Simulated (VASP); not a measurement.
Method: PBE GGA, VASP's PBE PAW potentials (set 64) (plane waves; VASP).

Input for VASP

**INCAR**
```
NELM  =  100   ! most electronic steps
SYSTEM  =  AlB2
LASPH  =  .TRUE.
ISMEAR  =  1
ENCUT  =  500
SIGMA  =  0.1
LREAL  =  .FALSE.
EDIFF  =  1E-6   ! SCF stop (eV)
ALGO  =  Normal   ! blocked Davidson
PREC  =  Accurate
ISIF  =  2   ! forces and stress, cell fixed
GGA  =  PE   ! PBE
LCHARG  =  .FALSE.
LWAVE  =  .FALSE.
```

**KPOINTS**
```
Automatic mesh
0
Gamma
10 10 8
0 0 0
```

**POSCAR**
```
AlB2
1
    1.5351000000    -2.6588710000     0.0000000000
    1.5351000000     2.6588710000     0.0000000000
    0.0000000000     0.0000000000     3.3252000000
Al B
1 2
Direct
  0.0000000000   0.0000000000   0.0000000000
  0.3333330000   0.6666670000   0.5000000000
  0.6666670000   0.3333330000   0.5000000000
```

POTCAR, in this order: Al B (PBE.64 set). Program: vasp_std.

Task: Estimate the energy per atom (σ→0), pressure, band gap (on the k-mesh).

Result: 
The energy per atom (σ→0) comes out as -5.743 eV/atom and the band gap (on the k-mesh) is none (metal, semimetal or under 0.01 eV). The pressure is -9.95 GPa.

**OSZICAR**
```
...
DAV:   5    -0.186401069885E+02   -0.52069E-06   -0.52103E-06  1528   0.112E-02    0.513E+00
DAV:   6    -0.174124348368E+02    0.12277E+01   -0.27307E+00  1264   0.947E+00    0.241E+00
DAV:   7    -0.172307159183E+02    0.18172E+00   -0.96859E-01  1504   0.563E+00    0.822E-01
DAV:   8    -0.172288169615E+02    0.18990E-02   -0.22058E-02  1216   0.145E+00    0.195E-01
DAV:   9    -0.172281230361E+02    0.69393E-03   -0.45787E-03  1376   0.393E-01    0.607E-02
DAV:  10    -0.172281192704E+02    0.37657E-05   -0.89076E-05  1472   0.884E-02    0.260E-02
DAV:  11    -0.172281195738E+02   -0.30344E-06   -0.70155E-06  1568   0.211E-02
   1 F= -.17228120E+02 E0= -.17227839E+02  d E =-.840384E-03
```

The compound is AlB2 in the AlB2 type structure. The cell was not relaxed at this level. The run is one of a series of settings (ENCUT = 500 against the base run), some of them coarse on purpose. The electron count is odd and the run is not spin-polarised, which forces a metal.
